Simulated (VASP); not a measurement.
Given:

```yaml
crystal:
  lattice:
    - [3.56409, 0.00000, 0.00000]
    - [0.00000, 3.56409, 0.00000]
    - [0.00000, 0.00000, 3.56409]
  atoms:
    - { symbol: Al, position: [0.00000, 0.00000, 0.00000] }
    - { symbol: Ni, position: [0.00000, 0.51403, 0.50000], spin: 0.3 }
    - { symbol: Ni, position: [0.50000, 0.00000, 0.50000], spin: 0.3 }
    - { symbol: Ni, position: [0.50000, 0.50000, 0.00000], spin: 0.3 }
```

All values below come from PBE GGA, VASP's PBE PAW potentials (set 64) (plane waves; VASP). Run with 480 eV cut-off, 8×8×8 Γ-centred mesh, first-order Methfessel-Paxton smearing of 0.10 eV, potentials Al Ni.

**Question.** Give the force on each atom (eV/Å).

**Answer.** 
```csv
atom,Fx,Fy,Fz
Al1,0.000,0.199,0.000
Ni2,0.000,-0.423,0.000
Ni3,0.000,0.221,0.000
Ni4,0.000,0.004,0.000
```

**Question.** Give the stress tensor in GPa (positive for a compressed cell).

**Answer.** 
```
0.58  0.00  0.00
0.00  0.55  0.00
0.00  0.00  0.58
```
The pressure is its mean diagonal, 0.57 GPa.

The compound is Ni3Al in the L1_2 structure. This cell was strained or had an atom moved on purpose.
